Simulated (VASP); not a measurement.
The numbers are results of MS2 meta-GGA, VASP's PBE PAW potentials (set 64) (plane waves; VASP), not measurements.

VASP ran on this input.

POSCAR:
```
MnAs
3.6625380
  0.4999999901  -0.8660252566   0.0000000000
  0.4999999901   0.8660252566   0.0000000000
  0.0000000000   0.0000000000   1.4895740002
Mn As
2 2
Cart
  0.4999999901   0.8660252566   0.7447870001
  0.4999999901   0.8660252566   0.0000000000
  0.4999999901   0.2886756629   0.3723935001
  0.4999999901  -0.2886756629   1.1171805002
```

File KPOINTS:
```
Automatic mesh
0
Gamma
11 11 6
0 0 0
```

### INCAR
```
SYSTEM = MnAs
PREC = Accurate; ENCUT = 520; LREAL = .FALSE.
LASPH = .TRUE.
EDIFF = 1E-7; NELM = 100; ALGO = Normal
LMAXMIX = 4; LMIXTAU = .TRUE.
ISMEAR = -5
METAGGA = MS2
MAGMOM = 3.3 3.3 -0.1 -0.1
ISPIN = 2
ISIF = 2
LWAVE = .FALSE.; LCHARG = .FALSE.; LORBIT = 11
NEDOS = 601
LEFG = .TRUE.
```

### KPOINTS_OPT
```
k-points along high-symmetry lines
6
Line-mode
Reciprocal
  0.000000   0.000000   0.000000 ! GAMMA
  0.000000   0.500000   0.000000 ! M

  0.000000   0.500000   0.000000 ! M
 -0.333333   0.666667   0.000000 ! K

 -0.333333   0.666667   0.000000 ! K
  0.000000   0.000000   0.000000 ! GAMMA

  0.000000   0.000000   0.000000 ! GAMMA
  0.000000   0.000000   0.500000 ! A

  0.000000   0.000000   0.500000 ! A
  0.000000   0.500000   0.500000 ! L

  0.000000   0.500000   0.500000 ! L
 -0.333333   0.666667   0.500000 ! H

 -0.333333   0.666667   0.500000 ! H
  0.000000   0.000000   0.500000 ! A

  0.000000   0.500000   0.500000 ! L
  0.000000   0.500000   0.000000 ! M

 -0.333333   0.666667   0.500000 ! H
 -0.333333   0.666667   0.000000 ! K
```

POTCAR, in this order: Mn_pv As (PBE.64 set). Program: vasp_std.

Output of the run:

OSZICAR:
```
       N       E                     dE             d eps       ncg     rms          rms(c)
DAV:   1     0.305519671055E+03    0.30552E+03   -0.18681E+04  6928   0.147E+03
DAV:   2    -0.427628538164E+02   -0.34828E+03   -0.33674E+03  6412   0.423E+02
DAV:   3    -0.633921744439E+02   -0.20629E+02   -0.20039E+02  8124   0.107E+02
DAV:   4    -0.638830074596E+02   -0.49083E+00   -0.48874E+00  7073   0.159E+01
DAV:   5    -0.638909831082E+02   -0.79756E-02   -0.79702E-02  7697   0.224E+00    0.269E+01
DAV:   6    -0.508018532286E+02    0.13089E+02   -0.13759E+02  6906   0.108E+02    0.362E+01
DAV:   7    -0.346102989991E+02    0.16192E+02   -0.46480E+01  6565   0.741E+01    0.716E+00
DAV:   8    -0.380889338599E+02   -0.34786E+01   -0.51682E+00  6457   0.148E+01    0.334E+00
DAV:   9    -0.381804146162E+02   -0.91481E-01   -0.32949E-01  7767   0.439E+00    0.200E+00
DAV:  10    -0.382368126582E+02   -0.56398E-01   -0.22049E-01  8034   0.342E+00    0.107E+00
DAV:  11    -0.382414782192E+02   -0.46656E-02   -0.34281E-02  6980   0.121E+00    0.741E-01
DAV:  12    -0.382447484138E+02   -0.32702E-02   -0.61708E-03  7089   0.788E-01    0.329E-01
DAV:  13    -0.382473145963E+02   -0.25662E-02   -0.22266E-03  6908   0.468E-01    0.159E-01
DAV:  14    -0.382475939109E+02   -0.27931E-03   -0.84985E-04  7081   0.268E-01    0.109E-01
DAV:  15    -0.382477009176E+02   -0.10701E-03   -0.13944E-04  7260   0.857E-02    0.636E-02
DAV:  16    -0.382476996829E+02    0.12347E-05   -0.87542E-05  7126   0.877E-02    0.198E-02
DAV:  17    -0.382477361545E+02   -0.36472E-04   -0.21277E-05  7088   0.453E-02    0.630E-03
DAV:  18    -0.382477447444E+02   -0.85899E-05   -0.16221E-06  7057   0.993E-03    0.275E-03
DAV:  19    -0.382477487288E+02   -0.39844E-05   -0.34368E-07  5748   0.586E-03    0.119E-03
DAV:  20    -0.382477521142E+02   -0.33853E-05   -0.79008E-08  3252   0.231E-03    0.888E-04
DAV:  21    -0.382477540204E+02   -0.19062E-05   -0.27122E-08  3247   0.165E-03    0.328E-04
DAV:  22    -0.382477544957E+02   -0.47533E-06   -0.10212E-08  3242   0.933E-04    0.200E-04
DAV:  23    -0.382477545672E+02   -0.71487E-07   -0.19059E-09  3238   0.450E-04
   1 F= -.38247755E+02 E0= -.38247755E+02  d E =0.000000E+00  mag=     6.3429
       N       E                     dE             ncg
```

File OUTCAR:
```
------------------------ aborting loop because EDIFF is reached ----------------------------------------
  FORCE on cell =-STRESS in cart. coord.  units (eV):
  Direction    XX          YY          ZZ          XY          YZ          ZX
  --------------------------------------------------------------------------------------
  Total        0.1069402      0.1069402     -0.0784496     -0.0000000      0.0000000      0.0000000
  in kB        2.7034137      2.7034129     -1.9831812     -0.0000000      0.0000000      0.0000000
  external PRESSURE =       1.1412151 kB  Pullay stress =       0.0000000 kB
  volume of cell :       63.38
      direct lattice vectors                 reciprocal lattice vectors
     1.831268964 -3.171850411  0.000000000     0.273034715 -0.157636690  0.000000000
     1.831268964  3.171850411  0.000000000     0.273034715  0.157636690  0.000000000
     0.000000000  0.000000000  5.455621380     0.000000000  0.000000000  0.183297177
 POSITION                                       TOTAL-FORCE (eV/Angst)
 -----------------------------------------------------------------------------------
      0.00000      0.00000      2.72781         0.000000     -0.000000      0.000000
      0.00000      0.00000      0.00000         0.000000     -0.000000      0.000000
      1.83127      1.05729      1.36391        -0.000000     -0.000000      0.000000
      1.83127     -1.05729      4.09172        -0.000000      0.000000     -0.000000
 -----------------------------------------------------------------------------------
    total drift:                                0.000000      0.000000      0.000000
  FREE ENERGIE OF THE ION-ELECTRON SYSTEM (eV)
  ---------------------------------------------------
  free  energy   TOTEN  =       -38.2477545672 eV

  energy  without entropy=      -38.2477545672  energy(sigma->0) =      -38.24775457

 total charge

# of ion       s       p       d       tot
------------------------------------------
    1        0.372   6.286   5.062  11.720
    2        0.372   6.286   5.062  11.720
    3        1.219   1.568   0.059   2.846
    4        1.219   1.568   0.059   2.846
--------------------------------------------------
tot          3.182  15.707  10.243  29.132

 magnetization (x)

# of ion       s       p       d       tot
------------------------------------------
    1        0.052   0.030   3.192   3.274
    2        0.052   0.030   3.192   3.274
    3        0.008  -0.157   0.009  -0.140
    4        0.008  -0.157   0.009  -0.140
--------------------------------------------------
tot          0.121  -0.254   6.401   6.268

 Electric field gradients after diagonalization (V/A^2)
 (convention: |V_zz| > |V_xx| > |V_yy|)
----------------------------------------------------------------------
 ion       V_xx      V_yy      V_zz     asymmetry (V_yy - V_xx)/ V_zz
----------------------------------------------------------------------
   1      21.918    21.901   -43.819       0.000
   2      21.918    21.901   -43.819       0.000
   3     -13.293   -13.292    26.585       0.000
   4     -13.293   -13.292    26.585       0.000
```
(Selected blocks of OUTCAR.)

For a metal the tetrahedron method with Blöchl corrections gives inexact stress and forces.

The compound is MnAs in the NiAs type structure. It was relaxed first, which changed the volume by -7 %.
